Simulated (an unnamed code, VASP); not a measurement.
**GeB2C3 in VASP and in the unnamed code**

INCAR

```
  PREC = Accurate
  ENCUT = 520
  EDIFF = 1E-6
  ISMEAR = 0
  SIGMA = 0.1
  LREAL = False
  LASPH = True
  NELM = 80
  ALGO = Normal
  ISIF = 2
  LWAVE = False
  LCHARG = False
  GGA = PE
  NBANDS = 25
```

Contents of KPOINTS:

```
regular mesh
0
Gamma
  4 4 4
```

File POSCAR:

```
GeB2C3
1.0
    4.2768620600      0.0000000000      0.0000000000
    0.0000000000      4.4838358300      0.0000000000
    0.0000000000      0.0000000000      4.6363678700
Ge B C
1 2 3
Direct
    0.5000000000      0.0000000000      0.0000000000
    0.5000000000      0.5000000000      0.8782499300
    0.5000000000      0.5000000000      0.1217500700
    0.5000000000      0.5000000000      0.3248448500
    0.5000000000      0.5000000000      0.6751551500
    0.0000000000      0.0000000000      0.0000000000
```

Input for the unnamed code:

```yaml
crystal:
  lattice:
    - [4.27686206, 0.0, 0.0]
    - [0.0, 4.48383583, 0.0]
    - [0.0, 0.0, 4.63636787]
  atoms:
    - { symbol: Ge, position: [0.5, 0.0, 0.0] }
    - { symbol: B, position: [0.5, 0.5, 0.87824993] }
    - { symbol: B, position: [0.5, 0.5, 0.12175007] }
    - { symbol: C, position: [0.5, 0.5, 0.32484485] }
    - { symbol: C, position: [0.5, 0.5, 0.67515515] }
    - { symbol: C, position: [0.0, 0.0, 0.0] }
basis:
  ecutwfc: 420
kpoints:
  mp_grid: { grid: [4, 4, 4] }
hamiltonian:
  xc: pbe
scf:
  occupations: { method: gaussian, width: 0.1 }
  lower_state_search: "off"
output:
  forces: true
  stress: true
  eigenvalues: true
```

Alike in both runs: task single point; functional PBE; k mesh 4 × 4 × 4; occupations gaussian, width 0.1 eV; no spin polarisation.

|  | VASP | unnamed code |
| --- | --- | --- |
| version | VASP 6.6.1 | unnamed code |
| potentials or method | VASP PAW PBE potentials, release 64 (Ge_d, B, C) | scalar-relativistic, plane waves, PAW |
| plane-wave cutoff (eV) | 520 | 420 |
| valence electrons in the cell | 32 | 32 |

```csv
,VASP,unnamed code,unnamed code less VASP
gap on the k mesh at the Fermi level (eV),none,none,-
rms of the force components (eV/Å),29.832,29.047,-0.7851
```

Atom by atom the forces differ by 0.871 eV/Å (rms over components). A gap of «none» marks a metal or a gap that the smearing closes. With one functional, cell and mesh, what is left measures potentials, basis and numerics.

Caveats: the k mesh is coarse (spacing up to 0.37 Å⁻¹), so the values aren't converged; forces of over 1 eV/Å show positions far from the minimum, so gaps and moduli don't describe the material at rest.

How long it took:

|  | VASP | unnamed code |
| --- | --- | --- |
| wall time | not given | 7.1 s |
| run on | 1 core | 1 thread |
| processor | Intel Xeon Platinum 8488C (Sapphire Rapids) | Arm Neoverse N1 |
| launch command | `mpirun -np 1 vasp_std > vasp.out` | `dft run input.yaml --threads 1 --pin off --max-ram 2560MiB --backend cpu --events-out ev --progress --plain --runs-dir out` |

Each run was timed once on a host shared with other jobs, which can slow it. A run may also have computed things that aren't shown. The unnamed code was a development build. These times show the scale of the cost.
